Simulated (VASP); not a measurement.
Level of theory: PBEsol GGA, VASP's PBE PAW potentials (set 64) (plane waves; VASP).

Input for VASP

KPOINTS:
```
Automatic mesh
0
Gamma
6 6 6
0 0 0
```

### INCAR
```
! general
SYSTEM    =  SiS2
PREC      =  Accurate
ENCUT     =  400
LREAL     =  .False.
LASPH     =  .True.

! electronic loop
EDIFF     =  1E-8
NELM      =  100
ALGO      =  Normal

! smearing
ISMEAR    =  0
SIGMA     =  0.01

! functional
GGA       =  PS

! output
LWAVE     =  .False.
LCHARG    =  .False.

! other
LEPSILON  =  .True.
```

### POSCAR
```
SiS2
6.3008760
 -0.4393958865   0.4553205871   0.7743478217
  0.4393958865  -0.4553205871   0.7743478217
  0.4393958865   0.4553205871  -0.7743478217
Si S
2 4
Cartesian
  0.6590938297   0.0000000000   0.0000000000
  0.2196979432   0.0000000000   0.0000000000
  0.4393958865   0.2707553038   0.5931180491
  0.4393958865   0.1845652832  -0.1812297726
 -0.0000000000   0.2707553039   0.9555775943
  0.0000000000   0.1845652833   0.1812297726
```

POTCAR, in this order: Si S (PBE.64 set). Program: vasp_std.

Output

### OSZICAR
```
...
RMM:   7    -0.196008484693E+01   -0.32197E-07   -0.54862E-07  2732   0.815E-04
RMM:   8    -0.196008485012E+01   -0.31867E-08   -0.47847E-07  2167   0.298E-04
RMM:   9    -0.196008485102E+01   -0.89712E-09   -0.62770E-07  1828   0.161E-04
RMM:  10    -0.196008485169E+01   -0.67031E-09   -0.15409E-07  1524   0.126E-04
RMM:  11    -0.196008484918E+01    0.25061E-08   -0.45184E-07  1366   0.120E-04
RMM:  12    -0.196008484948E+01   -0.29885E-09   -0.50248E-07  1348   0.121E-04
RMM:  13    -0.196008484943E+01    0.50131E-10   -0.24930E-07  1349   0.121E-04
 Linear response to external field (no local field effect), progress :
  Direction:   2
       N       E                     dE             d eps       ncg     rms          rms(c)
RMM:   1    -0.141224511068E+01   -0.14122E+01   -0.48454E+00  3285   0.561E+00
RMM:   2    -0.147628057947E+01   -0.64035E-01   -0.51629E-02  3140   0.113E+00
RMM:   3    -0.147763702665E+01   -0.13564E-02   -0.25720E-03  3241   0.191E-01
RMM:   4    -0.147773749060E+01   -0.10046E-03   -0.16585E-04  3251   0.439E-02
RMM:   5    -0.147774429425E+01   -0.68036E-05   -0.17387E-05  3287   0.115E-02
RMM:   6    -0.147774494172E+01   -0.64748E-06   -0.13258E-06  3187   0.301E-03
RMM:   7    -0.147774499342E+01   -0.51697E-07   -0.25780E-07  2711   0.919E-04
RMM:   8    -0.147774499827E+01   -0.48522E-08   -0.14522E-07  2170   0.321E-04
RMM:   9    -0.147774499890E+01   -0.62929E-09   -0.37880E-07  1856   0.174E-04
RMM:  10    -0.147774499896E+01   -0.54080E-10   -0.46629E-08  1641   0.135E-04
 Linear response to external field (no local field effect), progress :
  Direction:   3
       N       E                     dE             d eps       ncg     rms          rms(c)
RMM:   1    -0.143660222833E+01   -0.14366E+01   -0.49774E+00  3295   0.562E+00
RMM:   2    -0.150536586398E+01   -0.68764E-01   -0.52602E-02  3157   0.114E+00
RMM:   3    -0.150668765233E+01   -0.13218E-02   -0.26052E-03  3213   0.195E-01
RMM:   4    -0.150678749376E+01   -0.99841E-04   -0.17171E-04  3254   0.450E-02
RMM:   5    -0.150679424134E+01   -0.67476E-05   -0.16663E-05  3276   0.118E-02
RMM:   6    -0.150679490493E+01   -0.66360E-06   -0.13645E-06  3173   0.313E-03
RMM:   7    -0.150679495920E+01   -0.54271E-07   -0.21621E-07  2680   0.953E-04
RMM:   8    -0.150679496582E+01   -0.66144E-08   -0.12358E-07  2197   0.334E-04
RMM:   9    -0.150679496618E+01   -0.36226E-09   -0.11477E-07  1871   0.166E-04
RMM:  10    -0.150679496121E+01    0.49744E-08   -0.31629E-08  1647   0.125E-04
 Linear response to external field, progress :
  Direction:   1
       N       E                     dE             d eps       ncg     rms          rms(c)
RMM:   1    -0.189448233299E+01   -0.18945E+01   -0.77978E+00  3226   0.611E+00
RMM:   2    -0.195921678913E+01   -0.64734E-01   -0.43426E-02  3188   0.117E+00    0.303E+00
RMM:   3    -0.175280278788E+01    0.20641E+00   -0.41951E-01  3106   0.261E+00    0.135E+00
RMM:   4    -0.179393722291E+01   -0.41134E-01   -0.19081E-01  3226   0.184E+00    0.457E-01
RMM:   5    -0.183558643938E+01   -0.41649E-01   -0.11095E-02  3191   0.596E-01    0.696E-02
RMM:   6    -0.184189568520E+01   -0.63092E-02   -0.77744E-04  3268   0.153E-01    0.311E-02
RMM:   7    -0.184493564419E+01   -0.30400E-02   -0.52894E-04  3288   0.103E-01    0.298E-02
RMM:   8    -0.184490344391E+01    0.32200E-04   -0.13551E-04  3173   0.526E-02    0.404E-03
RMM:   9    -0.184487350274E+01    0.29941E-04   -0.82508E-06  3296   0.161E-02    0.159E-03
RMM:  10    -0.184496275209E+01   -0.89249E-04   -0.68324E-07  3228   0.368E-03    0.411E-04
RMM:  11    -0.184494323608E+01    0.19516E-04    0.38537E-07  3303   0.102E-03    0.386E-04
RMM:  12    -0.184495186441E+01   -0.86283E-05   -0.18829E-07  3256   0.433E-04    0.174E-04
RMM:  13    -0.184495579479E+01   -0.39304E-05   -0.40549E-07  3540   0.439E-04    0.600E-05
RMM:  14    -0.184495519614E+01    0.59865E-06   -0.44430E-07  2561   0.171E-04    0.319E-05
RMM:  15    -0.184495487709E+01    0.31905E-06   -0.39582E-07  1856   0.121E-04    0.125E-05
RMM:  16    -0.184495453622E+01    0.34087E-06   -0.42042E-07  1826   0.123E-04    0.121E-06
 Linear response to external field, progress :
  Direction:   2
       N       E                     dE             d eps       ncg     rms          rms(c)
RMM:   1    -0.141224511068E+01   -0.14122E+01   -0.48454E+00  3285   0.561E+00
RMM:   2    -0.147628044262E+01   -0.64035E-01   -0.51627E-02  3140   0.113E+00    0.329E+00
RMM:   3    -0.104627468422E+01    0.43001E+00   -0.11696E+00  3204   0.349E+00    0.112E+00
RMM:   4    -0.105227625513E+01   -0.60016E-02   -0.36815E-01  3493   0.180E+00    0.646E-01
RMM:   5    -0.107792809819E+01   -0.25652E-01   -0.28498E-02  3116   0.806E-01    0.232E-01
RMM:   6    -0.108914242132E+01   -0.11214E-01   -0.78311E-03  3336   0.299E-01    0.115E-01
RMM:   7    -0.109474023295E+01   -0.55978E-02   -0.56349E-04  3218   0.108E-01    0.465E-02
RMM:   8    -0.109690050855E+01   -0.21603E-02   -0.27631E-04  3188   0.642E-02    0.236E-02
RMM:   9    -0.109747639391E+01   -0.57589E-03   -0.34764E-05  3114   0.239E-02    0.373E-03
RMM:  10    -0.109761237811E+01   -0.13598E-03   -0.71542E-06  3275   0.801E-03    0.219E-03
RMM:  11    -0.109761412043E+01   -0.17423E-05    0.83232E-08  3263   0.226E-03    0.462E-04
RMM:  12    -0.109761224464E+01    0.18758E-05    0.83984E-06  3294   0.778E-04    0.319E-04
RMM:  13    -0.109761137407E+01    0.87057E-06   -0.11359E-06  3363   0.394E-04    0.538E-05
RMM:  14    -0.109761342433E+01   -0.20503E-05    0.25907E-06  2737   0.175E-04    0.472E-05
RMM:  15    -0.109761295183E+01    0.47250E-06   -0.14555E-07  1820   0.114E-04    0.144E-05
RMM:  16    -0.109761246214E+01    0.48969E-06   -0.21261E-07  1547   0.107E-04    0.292E-06
 Linear response to external field, progress :
  Direction:   3
       N       E                     dE             d eps       ncg     rms          rms(c)
RMM:   1    -0.143660222833E+01   -0.14366E+01   -0.49774E+00  3295   0.562E+00
RMM:   2    -0.150536551434E+01   -0.68763E-01   -0.52599E-02  3157   0.114E+00    0.324E+00
RMM:   3    -0.113453450376E+01    0.37083E+00   -0.10289E+00  3148   0.335E+00    0.118E+00
RMM:   4    -0.114794392772E+01   -0.13409E-01   -0.29777E-01  3465   0.171E+00    0.633E-01
RMM:   5    -0.117906634863E+01   -0.31122E-01   -0.21292E-02  3124   0.715E-01    0.218E-01
RMM:   6    -0.119045193812E+01   -0.11386E-01   -0.51605E-03  3252   0.267E-01    0.106E-01
RMM:   7    -0.119678242453E+01   -0.63305E-02   -0.43938E-04  3197   0.104E-01    0.359E-02
RMM:   8    -0.119808379756E+01   -0.13014E-02   -0.22043E-04  3208   0.538E-02    0.225E-02
RMM:   9    -0.119863754650E+01   -0.55375E-03   -0.31111E-05  3085   0.239E-02    0.217E-03
RMM:  10    -0.119873688204E+01   -0.99336E-04   -0.74170E-06  3273   0.714E-03    0.241E-03
RMM:  11    -0.119873896719E+01   -0.20852E-05   -0.41583E-06  3242   0.193E-03    0.530E-04
RMM:  12    -0.119872932673E+01    0.96405E-05   -0.14023E-06  3235   0.663E-04    0.344E-04
RMM:  13    -0.119872808786E+01    0.12389E-05   -0.17958E-06  3286   0.398E-04    0.813E-05
RMM:  14    -0.119872999258E+01   -0.19047E-05   -0.19535E-06  2729   0.160E-04    0.560E-05
RMM:  15    -0.119872897110E+01    0.10215E-05   -0.14505E-06  1707   0.983E-05    0.145E-05
RMM:  16    -0.119872864690E+01    0.32420E-06   -0.18966E-06  1518   0.945E-05    0.231E-06
```

File OUTCAR:
```
------------------------ aborting loop because EDIFF is reached ----------------------------------------

 HEAD OF MICROSCOPIC STATIC DIELECTRIC TENSOR (INDEPENDENT PARTICLE, excluding Hartree and local field effects)
 ------------------------------------------------------
           5.576144     0.000000     0.000000
           0.000000     4.450029     0.000000
           0.000000     0.000000     4.517852
 ------------------------------------------------------

 MACROSCOPIC STATIC DIELECTRIC TENSOR (including local field effects in DFT)
 ------------------------------------------------------
           4.961787     0.000000     0.000000
           0.000000     3.309456     0.000000
           0.000000     0.000000     3.530467
 ------------------------------------------------------

 PIEZOELECTRIC TENSOR (including local field effects)  for field in x, y, z        (e  Angst)
          XX          YY          ZZ          XY          YZ          ZX
  --------------------------------------------------------------------------------
  x     0.00000     0.00000     0.00000     0.00000     0.00000     0.00000
  y     0.00000     0.00000     0.00000     0.00000     0.00000     0.00000
  z     0.00000     0.00000     0.00000     0.00000     0.00000     0.00000

 PIEZOELECTRIC TENSOR (including local field effects)  for field in x, y, z        (C/m^2)
          XX          YY          ZZ          XY          YZ          ZX
  --------------------------------------------------------------------------------
  x     0.00000     0.00000     0.00000     0.00000     0.00000     0.00000
  y     0.00000     0.00000     0.00000     0.00000     0.00000     0.00000
  z     0.00000     0.00000     0.00000     0.00000     0.00000     0.00000

 BORN EFFECTIVE CHARGES (including local field effects) (in |e|, cummulative output)
 ---------------------------------------------------------------------------------
 ion    1
    1     4.25633     0.00000     0.00000
    2     0.00000     1.31396     0.00000
    3     0.00000     0.00000     1.40210
 ion    2
    1     4.25633     0.00000     0.00000
    2     0.00000     1.31396     0.00000
    3     0.00000     0.00000     1.40210
 ion    3
    1    -2.12817     0.00000     0.00000
    2     0.00000    -0.65698    -0.31629
    3     0.00000    -0.38827    -0.70105
 ion    4
    1    -2.12817     0.00000     0.00000
    2     0.00000    -0.65698     0.31629
    3     0.00000     0.38827    -0.70105
 ion    5
    1    -2.12817     0.00000     0.00000
    2     0.00000    -0.65698     0.31629
    3     0.00000     0.38827    -0.70105
 ion    6
    1    -2.12817     0.00000     0.00000
    2     0.00000    -0.65698    -0.31629
    3     0.00000    -0.38827    -0.70105
```
(Selected blocks of OUTCAR.)

Tensors are in the Cartesian frame of the cell as typed. Without a dispersion term in the relaxation, distances and binding between the weakly bound layers, chains or molecules are unreliable, and so is what depends on them.

The compound is SiS2 in the sg72 structure. It was relaxed first.
